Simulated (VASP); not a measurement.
Crystal: HWCl6.

```
CELL_PARAMETERS angstrom
6.33852 0.00000 0.00000
-3.16926 5.48932 0.00000
0.00000 0.00000 5.92295
ATOMIC_POSITIONS crystal
H 0.00000 0.00000 0.50000
W 0.33333 0.66667 0.00000
Cl 0.04449 0.68382 0.22967
Cl 0.04449 0.36066 0.77033
Cl 0.31618 0.95551 0.77033
Cl 0.31618 0.36066 0.22967
Cl 0.63934 0.95551 0.22967
Cl 0.63934 0.68382 0.77033
```

The cell was built by a generator and needn't be a form met in nature.

```yaml
Program: VASP 6.6.1
Task: relaxation of cell and atoms
Functional: PBE
Potentials_or_basis: VASP PAW PBE potentials, release 64 (H, W_sv, Cl)
Cutoff: 520 eV
k_mesh: 3 × 3 × 3
Occupations: gaussian, width 0.15 eV
Spin: no spin polarisation
```

At the start: pressure -0.9 GPa; volume 25.76 Å³/atom.

**Question.** How do energy, volume and symmetry change on relaxing?

**Answer.** Over 13 steps the energy falls by 12.3 meV/atom and the volume is 24.12 Å³/atom (-6.4 %); space group P312 (No. 149, to 0.05 Å).

Step by step:
```tsv
step	energy change (eV)	largest force (eV/Å)	pressure (GPa)	volume (Å³)
1	0.0000	0.2079	-0.89	206.08
2	-0.0133	0.3089	0.57	201.83
3	-0.0156	0.2287	0.24	202.93
4	-0.0299	0.2267	0.18	201.84
5	-0.0521	0.2332	0.18	198.55
6	-0.0678	0.1236	-0.58	198.51
7	-0.0695	0.1410	-0.77	198.50
8	-0.0834	0.0837	-0.49	196.60
9	-0.0952	0.1561	0.29	191.69
10	-0.0957	0.1222	0.27	192.62
11	-0.0955	0.1067	0.12	193.09
12	-0.0956	0.1138	0.05	192.82
13	-0.0980	0.0336	-0.21	192.98
```

Final structure:
```
H W Cl
1.0
     6.23050    0.00000    0.00000
    -3.11525    5.39577    0.00000
     0.00000    0.00000    5.74028
H W Cl
1 1 6
Direct
  0.00000 0.00000 0.50000
  0.33333 0.66667 0.00000
  0.02997 0.66670 0.23356
  0.02997 0.36327 0.76644
  0.33330 0.97003 0.76644
  0.33330 0.36327 0.23356
  0.63673 0.97003 0.23356
  0.63673 0.66670 0.76644
```

Caveat: the k mesh is coarse (spacing up to 0.38 Å⁻¹), so the values aren't converged; an odd number of electrons without spin polarisation forces a metal; a magnetic or distorted state may lie lower; the relaxation stopped at a loose force limit of 0.08 eV/Å, so its end isn't a converged minimum.

The PBE cell relaxation behind this (8 atoms in its input) took 3.5 min on one MPI rank of AMD EPYC 7R13 (Zen 3). The command was `mpirun -np 1 vasp_std > vasp.out`. The host was shared, so the time is rough.
